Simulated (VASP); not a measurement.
VASP runs on Li$_{2}$S (antifluorite) share one base input (PBE GGA, plane waves, VASP's PBE PAW potentials (set 64)) and change the settings named in each case.

INCAR:
```
# general
SYSTEM  =  Li2S
PREC    =  Accurate
ENCUT   =  520   # plane-wave cut-off (eV)
LREAL   =  .False.
LASPH   =  .True.   # aspherical one-centre terms

# electronic loop
EDIFF   =  1E-6
NELM    =  100   # most electronic steps
ALGO    =  Normal   # blocked Davidson

# smearing
ISMEAR  =  0   # Gaussian
SIGMA   =  0.05

# functional
GGA     =  PE

# ions
ISIF    =  2   # forces and stress, cell fixed

# output
LWAVE   =  .False.
LCHARG  =  .False.
```

POSCAR:
```
Li2S
1.0
  0.0000000000   2.8749690000   2.8001520000
  2.8386380000   0.0000000000   2.8001520000
  2.8386380000   2.8749690000   0.0000000000
Li S
2 1
Cartesian
  1.4193190000   1.4374845000   1.4000760000
  4.2579570000   4.3124535000   4.2002280000
  0.0865046544   0.0000000000   0.0000000000
```

### KPOINTS
```
Automatic mesh
0
Gamma
6 6 6
0 0 0
```

POTCAR, in this order: Li_sv S (PBE.64 set). Program: vasp_std.

```
change                                      E(σ→0) (eV/atom)
------------------------------------------  ----------------
base run                                             -3.9922
ENCUT = 800, POTCAR Li_sv S_h (PBE.64 set)           -3.9921
POTCAR Li S (PBE.64 set)                             -3.9829
ENCUT = 800                                          -3.9920
```
 Energies of different potentials or functionals have different zeros.

Left out are runs that ran out of time, are held back, or changed the cell or the kind of run, fixed moments of cells without a moment, rows past the twelfth, gaps on odd meshes, pressures of charged cells and columns that move by less than the noise.

The compound is Li2S in the antifluorite structure. The cell was not relaxed at this level, it is distorted from the ideal structure.
